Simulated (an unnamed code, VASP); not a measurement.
# Cross-check of TiPd (Pd-Ti stack, (111) layers) between VASP and the unnamed code

Aim: how closely do two programs agree when they are given the same cell, functional and k mesh? The cell is taken from a series of runs on this material, whose earlier steps may have relaxed, scaled, displaced or heated it; both programs get it as it stands.

Method: plane waves, with VASP 6.6.1 beside it; LDA, in the unnamed code.

## Step 1: The starting structure

The cell holds 2 atoms: 1 Pd and 1 Ti. Cell: a = 2.728 Å, b = 2.728 Å, c = 28.573 Å, α = 90.0°, β = 90.0°, γ = 120.0°. It derives from TiPd. Vacuum lies along c.

## Step 2: VASP: zone-centre phonons, LDA

Second derivatives magnify differences that forces hide, and they need a tight electronic threshold.

Lines of VASP's logs that name or quote its potential files are left out.

INCAR

```
SYSTEM = TiPd
PREC = Accurate
ENCUT = 500
EDIFF = 1E-08
NELM = 120
ISMEAR = 1
SIGMA = 0.2
LREAL = .FALSE.
ALGO = Normal
GGA = PW92
NBANDS = 17
LASPH = .TRUE.
LORBIT = 11
LWAVE = .FALSE.
LCHARG = .FALSE.
ISIF = 2
IBRION = 8
GGA_COMPAT = .FALSE.
NELMDL = -8
KPAR = 2
```

POSCAR

```
TiPd
1.0
    2.7277421402      0.0000026942      0.0000000000
   -1.3638734034      2.3622926412      0.0000000000
    0.0000000000      0.0000000000     28.5726751719
Pd Ti
1 1
Direct
    0.0000000000      0.0000000000      0.1979891089
    0.3333333333      0.6666666667      0.2705123499
```

KPOINTS

```
Automatic mesh
0
Gamma
6 6 1
0 0 0
```

PAW data sets: Pd and Ti_sv (LDA family, release 64).

On the command line:

```console
$ mpirun -np 2 vasp_std
```

Numbers of over 12 decimals in the logs are rounded to 6 here.

The program printed:

```text
[banner, memory and clock lines left out]
running    2 mpi-ranks, on    1 nodes
 distrk:  each k-point on    1 cores,    2 groups
 distr:  one band on    1 cores,    1 groups

 POSCAR found type information on POSCAR PdTi
 POSCAR found :  2 types and       2 ions
|                                                                             |
|               ----> ADVICE to this user running VASP <----                  |
|                                                                             |
|     You enforced a specific xc type in the INCAR file but a different       |
|     [... a line on the potential file left out ...]
|     I HOPE YOU KNOW WHAT YOU ARE DOING!                                     |
|                                                                             |

 LDA part: xc-table for (Slater(with rela. corr.)+PW92), standard interpolation
 POSCAR, INCAR and KPOINTS ok, starting setup
 FFT: planning ... GRIDC
 FFT: planning ... GRID_SOFT
 FFT: planning ... GRID
 WAVECAR not read
 entering main loop
       N       E                     dE             d eps       ncg     rms          rms(c)
DAV:   1     0.145924394200E+03    0.14592E+03   -0.10436E+04   294   0.100E+03
DAV:   2    -0.194062601427E+01   -0.14787E+03   -0.14309E+03   321   0.269E+02
DAV:   3    -0.150372534933E+02   -0.13097E+02   -0.13022E+02   426   0.721E+01
DAV:   4    -0.155482480613E+02   -0.51099E+00   -0.51029E+00   280   0.137E+01
DAV:   5    -0.155683954475E+02   -0.20147E-01   -0.20143E-01   370   0.240E+00
DAV:   6    -0.155685615711E+02   -0.16612E-03   -0.16612E-03   304   0.239E-01
DAV:   7    -0.155685670677E+02   -0.54966E-05   -0.54967E-05   337   0.339E-02
DAV:   8    -0.155685671186E+02   -0.50960E-07   -0.50509E-07   320   0.349E-03    0.111E+01
DAV:   9    -0.142332685453E+02    0.13353E+01   -0.37749E+00   266   0.187E+01    0.380E+00
DAV:  10    -0.141378421612E+02    0.95426E-01   -0.58461E-01   259   0.586E+00    0.164E+00
DAV:  11    -0.142104507825E+02   -0.72609E-01   -0.49670E-01   309   0.498E+00    0.287E+00
DAV:  12    -0.141256421042E+02    0.84809E-01   -0.71180E-01   303   0.546E+00    0.563E-01
DAV:  13    -0.141175861918E+02    0.80559E-02   -0.25130E-02   301   0.123E+00    0.294E-01
DAV:  14    -0.141161310598E+02    0.14551E-02   -0.27492E-03   295   0.427E-01    0.176E-01
[...]
DAV:  24    -0.141166914088E+02   -0.14181E-04   -0.68127E-07   240   0.216E-03    0.427E-04
DAV:  25    -0.141167008312E+02   -0.94223E-05   -0.58460E-07   265   0.170E-03    0.499E-04
DAV:  26    -0.141167035006E+02   -0.26695E-05   -0.11125E-07   243   0.154E-03    0.215E-04
DAV:  27    -0.141167046535E+02   -0.11529E-05   -0.32059E-08   209   0.682E-04    0.958E-05
DAV:  28    -0.141167048759E+02   -0.22237E-06   -0.39648E-09   211   0.250E-04    0.416E-05
DAV:  29    -0.141167049571E+02   -0.81236E-07   -0.80535E-10   166   0.126E-04    0.179E-05
DAV:  30    -0.141167050105E+02   -0.53386E-07   -0.10187E-09   176   0.871E-05    0.882E-06
DAV:  31    -0.141167050142E+02   -0.36830E-08   -0.20716E-11   147   0.354E-05
   1 F= -.14116705E+02 E0= -.14102755E+02  d E =-.418502E-01
 Linear response reoptimize wavefunctions to high precision
DAV:   1    -0.141167050163E+02   -0.21505E-08    0.28070E-11   167   0.215E-05
DAV:   2    -0.141167050165E+02   -0.13461E-09    0.66783E-11   128   0.851E-06
DAV:   3    -0.141167050164E+02    0.80036E-10    0.60061E-11   123   0.413E-06
 Linear response DOF=           4
 Linear response progress:
  Degree of freedom:   1/  4
       N       E                     dE             d eps       ncg     rms          rms(c)
RMM:   1    -0.239386183001E+00   -0.23939E+00   -0.22535E-01  1389   0.287E+00
RMM:   2    -0.240441033581E+00   -0.10549E-02   -0.19063E-02  1372   0.711E-01    0.885E-02
RMM:   3    -0.240126545317E+00    0.31449E-03   -0.83667E-04  1288   0.163E-01    0.548E-02
RMM:   4    -0.239883348137E+00    0.24320E-03   -0.61818E-04  1364   0.120E-01    0.162E-02
RMM:   5    -0.239880661579E+00    0.26866E-05   -0.68060E-05  1449   0.385E-02    0.999E-03
RMM:   6    -0.239837224879E+00    0.43437E-04   -0.17916E-05  1472   0.194E-02    0.821E-03
RMM:   7    -0.239813728222E+00    0.23497E-04   -0.33048E-06  1381   0.115E-02    0.187E-03
RMM:   8    -0.239814954160E+00   -0.12259E-05   -0.28212E-07  1616   0.451E-03    0.652E-04
RMM:   9    -0.239817160205E+00   -0.22060E-05    0.24196E-07  1685   0.196E-03    0.217E-04
RMM:  10    -0.239817951062E+00   -0.79086E-06   -0.68236E-07  1697   0.881E-04    0.920E-05
RMM:  11    -0.239818039674E+00   -0.88612E-07   -0.25389E-07  1722   0.386E-04    0.484E-05
RMM:  12    -0.239817932924E+00    0.10675E-06   -0.53362E-08  1757   0.199E-04    0.205E-05
RMM:  13    -0.239817852244E+00    0.80680E-07    0.68315E-09  1669   0.105E-04    0.531E-06
RMM:  14    -0.239817833634E+00    0.18610E-07    0.24418E-08  1808   0.555E-05    0.276E-06
RMM:  15    -0.239817845724E+00   -0.12090E-07   -0.21193E-09  1756   0.289E-05    0.134E-06
RMM:  16    -0.239817851143E+00   -0.54195E-08   -0.78267E-10  1725   0.159E-05    0.522E-07
 first order change of Fermi-energy   0.33543E-03
 force on displaced ion       1 direction 1 :  -0.901  -0.001  -0.000
 Linear response progress:
  Degree of freedom:   2/  4
       N       E                     dE             d eps       ncg     rms          rms(c)
RMM:   1    -0.308568598715E+00   -0.30857E+00   -0.22049E-01   497   0.328E+00
RMM:   2    -0.309614129282E+00   -0.10455E-02   -0.26943E-02   477   0.848E-01    0.222E-01
RMM:   3    -0.311709901054E+00   -0.20958E-02   -0.65608E-03   417   0.551E-01    0.520E-01
RMM:   4    -0.309085591929E+00    0.26243E-02   -0.23484E-03   418   0.380E-01    0.106E-01
RMM:   5    -0.309351910334E+00   -0.26632E-03   -0.61913E-04   419   0.169E-01    0.366E-02
RMM:   6    -0.309413996746E+00   -0.62086E-04   -0.13630E-04   484   0.649E-02    0.216E-02
RMM:   7    -0.309389787360E+00    0.24209E-04   -0.23933E-05   531   0.254E-02    0.162E-02
RMM:   8    -0.309322280407E+00    0.67507E-04   -0.74156E-06   446   0.214E-02    0.447E-03
RMM:   9    -0.309320086144E+00    0.21943E-05   -0.13779E-06   474   0.730E-03    0.819E-04
RMM:  10    -0.309323066736E+00   -0.29806E-05   -0.35433E-07   525   0.301E-03    0.656E-04
RMM:  11    -0.309324833067E+00   -0.17663E-05    0.56862E-08   512   0.150E-03    0.292E-04
RMM:  12    -0.309326328481E+00   -0.14954E-05   -0.28853E-07   513   0.938E-04    0.169E-04
RMM:  13    -0.309328896384E+00   -0.25679E-05   -0.64385E-08   511   0.558E-04    0.113E-04
RMM:  14    -0.309329224708E+00   -0.32832E-06   -0.33052E-07   529   0.340E-04    0.435E-05
RMM:  15    -0.309329310411E+00   -0.85704E-07   -0.79520E-08   507   0.196E-04    0.251E-05
RMM:  16    -0.309329135359E+00    0.17505E-06   -0.15284E-08   528   0.134E-04    0.172E-05
RMM:  17    -0.309329174159E+00   -0.38800E-07   -0.19935E-08   532   0.724E-05    0.113E-05
RMM:  18    -0.309329206675E+00   -0.32515E-07   -0.48364E-08   508   0.510E-05    0.549E-06
RMM:  19    -0.309329196714E+00    0.99612E-08    0.24391E-09   535   0.210E-05    0.200E-06
 first order change of Fermi-energy   0.73517E+00
 force on displaced ion       1 direction 3 :  -0.000   0.000  -7.562
 Linear response progress:
  Degree of freedom:   3/  4
       N       E                     dE             d eps       ncg     rms          rms(c)
RMM:   1    -0.431026441701E+00   -0.43103E+00    0.49087E+01   680   0.143E+02
RMM:   2    -0.411486463954E+00    0.19540E-01   -0.29254E-01  1202   0.423E+00    0.281E-01
RMM:   3    -0.408603835561E+00    0.28826E-02   -0.20438E-02  1316   0.104E+00    0.129E-01
RMM:   4    -0.409236015543E+00   -0.63218E-03   -0.10053E-02  1524   0.452E-01    0.144E-02
RMM:   5    -0.410014498105E+00   -0.77848E-03   -0.92328E-04  1679   0.150E-01    0.898E-03
RMM:   6    -0.410708645502E+00   -0.69415E-03   -0.25826E-04  1645   0.614E-02    0.357E-03
RMM:   7    -0.410782279989E+00   -0.73634E-04   -0.51811E-05  1645   0.240E-02    0.321E-03
RMM:   8    -0.410874753533E+00   -0.92474E-04   -0.56225E-05  1605   0.131E-02    0.652E-04
RMM:   9    -0.410917830293E+00   -0.43077E-04   -0.39048E-05  1696   0.638E-03    0.831E-04
RMM:  10    -0.410899017105E+00    0.18813E-04   -0.34401E-05  1669   0.359E-03    0.960E-05
RMM:  11    -0.410896485194E+00    0.25319E-05   -0.31699E-05  1783   0.210E-03    0.132E-04
RMM:  12    -0.410900698435E+00   -0.42132E-05   -0.26437E-05  1679   0.139E-03    0.258E-05
RMM:  13    -0.410901656890E+00   -0.95846E-06   -0.20541E-05  1778   0.985E-04    0.200E-05
RMM:  14    -0.410902609830E+00   -0.95294E-06   -0.15181E-05  1725   0.748E-04    0.154E-05
[...]
RMM:  18    -0.410902961205E+00   -0.10576E-06   -0.42580E-06  1618   0.388E-04    0.337E-06
RMM:  19    -0.410903038373E+00   -0.77168E-07   -0.20653E-06  1625   0.344E-04    0.283E-06
RMM:  20    -0.410902882959E+00    0.15541E-06   -0.10166E-06  1478   0.305E-04    0.993E-06
RMM:  21    -0.410902892448E+00   -0.94889E-08    0.35049E-07  1589   0.269E-04    0.125E-05
RMM:  22    -0.410902940984E+00   -0.48536E-07    0.11482E-06  1385   0.236E-04    0.160E-05
RMM:  23    -0.410903008266E+00   -0.67282E-07    0.18339E-06  1290   0.213E-04    0.149E-05
RMM:  24    -0.410903025078E+00   -0.16813E-07    0.26478E-06  1287   0.184E-04    0.154E-05
RMM:  25    -0.410903048900E+00   -0.23821E-07    0.31020E-06  1248   0.166E-04    0.151E-05
 first order change of Fermi-energy   0.21422E-03
 force on displaced ion       2 direction 1 :  -0.923   0.000   0.004
 Linear response progress:
  Degree of freedom:   4/  4
       N       E                     dE             d eps       ncg     rms          rms(c)
RMM:   1    -0.970428205970E+00   -0.97043E+00    0.22470E+01   241   0.135E+02
RMM:   2    -0.932610603545E+00    0.37818E-01   -0.28146E-01   394   0.388E+00    0.324E-01
RMM:   3    -0.932155889590E+00    0.45471E-03   -0.28175E-02   427   0.110E+00    0.162E-01
RMM:   4    -0.934821693923E+00   -0.26658E-02   -0.18398E-02   482   0.521E-01    0.840E-02
RMM:   5    -0.935272050743E+00   -0.45036E-03   -0.73194E-04   440   0.198E-01    0.544E-02
RMM:   6    -0.936224299964E+00   -0.95225E-03   -0.21197E-04   469   0.838E-02    0.230E-02
RMM:   7    -0.937295802791E+00   -0.10715E-02   -0.32807E-05   453   0.488E-02    0.101E-02
RMM:   8    -0.937551545911E+00   -0.25574E-03   -0.12602E-05   488   0.228E-02    0.197E-03
RMM:   9    -0.937538713151E+00    0.12833E-04   -0.21512E-06   528   0.825E-03    0.144E-03
RMM:  10    -0.937596314923E+00   -0.57602E-04   -0.32393E-07   493   0.371E-03    0.425E-04
RMM:  11    -0.937603682272E+00   -0.73673E-05   -0.25720E-07   520   0.177E-03    0.161E-04
RMM:  12    -0.937602876224E+00    0.80605E-06    0.17831E-07   550   0.721E-04    0.126E-04
RMM:  13    -0.937602223306E+00    0.65292E-06    0.28398E-08   515   0.418E-04    0.753E-05
RMM:  14    -0.937600172956E+00    0.20504E-05    0.27084E-08   513   0.250E-04    0.555E-05
RMM:  15    -0.937600645906E+00   -0.47295E-06   -0.71147E-08   513   0.186E-04    0.405E-05
RMM:  16    -0.937599986170E+00    0.65974E-06    0.71995E-08   519   0.109E-04    0.118E-05
RMM:  17    -0.937599880161E+00    0.10601E-06   -0.41041E-09   545   0.655E-05    0.108E-05
RMM:  19    -0.937599935273E+00    0.72894E-07   -0.54015E-09   527   0.279E-05    0.363E-06
RMM:  20    -0.937599935673E+00   -0.40081E-09    0.13931E-08   541   0.150E-05    0.134E-06
 first order change of Fermi-energy  -0.73536E+00
 force on displaced ion       2 direction 3 :  -0.000  -0.000  -7.543
 Linear response finished
```

From OUTCAR (step 2):

```text
ion  position               nearest neighbor table
   1  0.000  0.000  0.198-   2 2.60   2 2.60   2 2.60
   2  0.333  0.667  0.271-   1 2.60   1 2.60   1 2.60

  LATTYP: Found a hexagonal cell.
 ALAT       =     2.7277421402
 C/A-ratio  =    10.4748446529

 Subroutine GETGRP returns: Found  6 space group operations
 (whereof  6 operations were pure point group operations)

The static configuration has the point symmetry C_3v.

 Found      7 irreducible k-points:

   k-points           NKPTS =      7   k-points in BZ     NKDIM =      7   number of bands    NBANDS=     17

   dimension x,y,z NGX =    20 NGY =   20 NGZ =  210
   dimension x,y,z NGXF=    40 NGYF=   40 NGZF=  420

   ENCUT  =  500.0 eV  36.75 Ry    6.06 a.u.   4.97  4.97 52.09*2*pi/ulx,y,z

   NELECT =      22.0000    total number of electrons

 k-points in reciprocal lattice and weights: Automatic mesh
   0.00000000  0.00000000  0.00000000       0.028
   0.16666667  0.00000000  0.00000000       0.167
   0.33333333 -0.00000000  0.00000000       0.167
   0.50000000  0.00000000  0.00000000       0.083
   0.16666667  0.16666667  0.00000000       0.167
   0.33333333  0.16666667  0.00000000       0.333
   0.33333333  0.33333333  0.00000000       0.056

 average (electrostatic) potential at core
       1 -83.0765       2 -82.8770

  Total       -0.0070765     -0.0070765     -0.1847318      0.0000000     -0.0000000     -0.0000000
  in kB       -0.0615801     -0.0615801     -1.6075481      0.0000000     -0.0000000     -0.0000000
  external PRESSURE =      -0.5769028 kB  Pullay stress =       0.0000000 kB

  energy-cutoff  :      500.00
  volume of cell :      184.11
      direct lattice vectors                 reciprocal lattice vectors
     2.727742140  0.000002694  0.000000000     0.366603359  0.211659031  0.000000000
    -1.363873403  2.362292641  0.000000000    -0.000000418  0.423317337  0.000000000
     0.000000000  0.000000000 28.572675172     0.000000000  0.000000000  0.034998473

 POSITION                                       TOTAL-FORCE (eV/Angst)
 -----------------------------------------------------------------------------------
      0.00000      0.00000      5.65708         0.000000     -0.000000      0.081971
     -0.00000      1.57486      7.72926        -0.000000      0.000000     -0.081971
 -----------------------------------------------------------------------------------
    total drift:                               -0.000000     -0.000000     -0.000125

 Eigenvectors and eigenvalues of the dynamical matrix
 ----------------------------------------------------

   1 f  =    7.474740 THz    46.965174 2PiTHz  249.330474 cm-1    30.913025 meV
             X         Y         Z           dx          dy          dz
      0.000000  0.000000  5.657078     0.000000    0.000000   -0.557539
     -0.000002  1.574863  7.729262     0.000000    0.000000    0.830151

   2 f  =    2.604064 THz    16.361818 2PiTHz   86.862234 cm-1    10.769540 meV
             X         Y         Z           dx          dy          dz
      0.000000  0.000000  5.657078     0.530879   -0.152905   -0.000000
     -0.000002  1.574863  7.729262    -0.800978    0.230700    0.000000

   3 f  =    2.604064 THz    16.361818 2PiTHz   86.862234 cm-1    10.769540 meV
             X         Y         Z           dx          dy          dz
      0.000000  0.000000  5.657078    -0.152905   -0.530879    0.000000
     -0.000002  1.574863  7.729262     0.230700    0.800978    0.000000

   4 f/i=    0.004401 THz     0.027655 2PiTHz    0.146815 cm-1     0.018203 meV
             X         Y         Z           dx          dy          dz
      0.000000  0.000000  5.657078     0.000000    0.000000   -0.830151
     -0.000002  1.574863  7.729262     0.000000    0.000000   -0.557539

   5 f/i=    0.014364 THz     0.090252 2PiTHz    0.479135 cm-1     0.059405 meV
             X         Y         Z           dx          dy          dz
      0.000000  0.000000  5.657078    -0.205488   -0.807813   -0.000000
     -0.000002  1.574863  7.729262    -0.136195   -0.535410    0.000000

   6 f/i=    0.014364 THz     0.090252 2PiTHz    0.479135 cm-1     0.059405 meV
             X         Y         Z           dx          dy          dz
      0.000000  0.000000  5.657078     0.807813   -0.205488    0.000000
     -0.000002  1.574863  7.729262     0.535410   -0.136195    0.000000

 ELASTIC MODULI CONTR FROM IONIC RELAXATION (kBar)
 Direction    XX          YY          ZZ          XY          YZ          ZX
 --------------------------------------------------------------------------------
 XX         -82.9339    -55.8234   -140.7100      0.0000     20.6441     -0.0001
 YY         -55.8234    -82.9339   -140.7100      0.0000    -20.6441      0.0001
 ZZ        -140.7100   -140.7100   -285.3801      0.0000     -0.0000      0.0000
 XY           0.0000      0.0000      0.0000    -13.5553      0.0001     22.1083
 YZ          20.6441    -20.6441     -0.0000      0.0001    -31.4402      0.0000
 ZX          -0.0001      0.0001      0.0000     22.1083      0.0000    -36.0582
 --------------------------------------------------------------------------------
```

(Part 1 of 2 ends here.)

[Lines on the potential files, build, host, timing and source positions are cut from VASP's logs without a mark.]

[Logs are printed without paths, hosts, clocks, repeated set-up lines and the standing remarks that a program may print on its own settings, such as how far it seeks lower states.]

[Hosts, paths, dates, database ids (printed as entryN), source tags and the programs' standing remarks are cut or masked in the printed files.]

[VASP runs that did not converge can be left out without a line of their own.]
